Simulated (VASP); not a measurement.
Given:

```xyz
6
Lattice="4.3622 0.0000 0.0000 0.0000 4.3622 0.0000 0.0000 0.0000 2.8416" Properties=species:S:1:pos:R:3 pbc="T T T"
Mn     0.0000     0.0000     0.0000
Mn     2.1811     2.1811     1.4208
O      1.3231     1.3231     0.0000
O      3.5042     0.8581     1.4208
O      0.8581     3.5042     1.4208
O      3.0392     3.0392     0.0000
```
Starting moments (μB, in the order of the record's atoms Mn Mn O O O O): 2.5 -2.5 0.0 0.0 0.0 0.0.

The numbers are results of PBE GGA, VASP's PBE PAW potentials (set 64) (plane waves; VASP), not measurements. Numerical set-up: 620 eV cut-off, 7×7×11 Γ-centred mesh, first-order Methfessel-Paxton smearing of 0.10 eV, potentials Mn_pv O.

Energy and stress use the plane-wave basis of the starting cell. That cell is already compressed: its calculated pressure is about 10 GPa.

Task: The ions, cell shape and volume at an external pressure of 20.0 GPa are relaxed. Give the cell that the relaxation ends in.

Result: 
```xyz
6
Lattice="4.3094 0.0000 0.0000 0.0000 4.3094 0.0000 0.0000 0.0000 2.8140" Properties=species:S:1:pos:R:3 pbc="T T T"
Mn     0.0000     4.3094     0.0000
Mn     2.1547     2.1547     1.4070
O      1.3041     1.3041     0.0000
O      3.4588     0.8506     1.4070
O      0.8506     3.4588     1.4070
O      3.0053     3.0053     0.0000
```
Space group P4_2/mnm (136), at a tolerance of 0.03 Å. The cell ends with 0.00 μB, on the sites 2.42 -2.42 -0.04 0.04 0.04 -0.04 μB.

Task: How do energy and volume change from the first to the last step?

Result: The energy (σ→0) changes by +28.2 meV/atom and the volume by -3.4 %, in 6 ionic steps.

The compound is MnO2 in the rutile structure. This run relaxes it under an external pressure of 20 GPa. Symmetry was kept, so distortions that lower it aren't found.
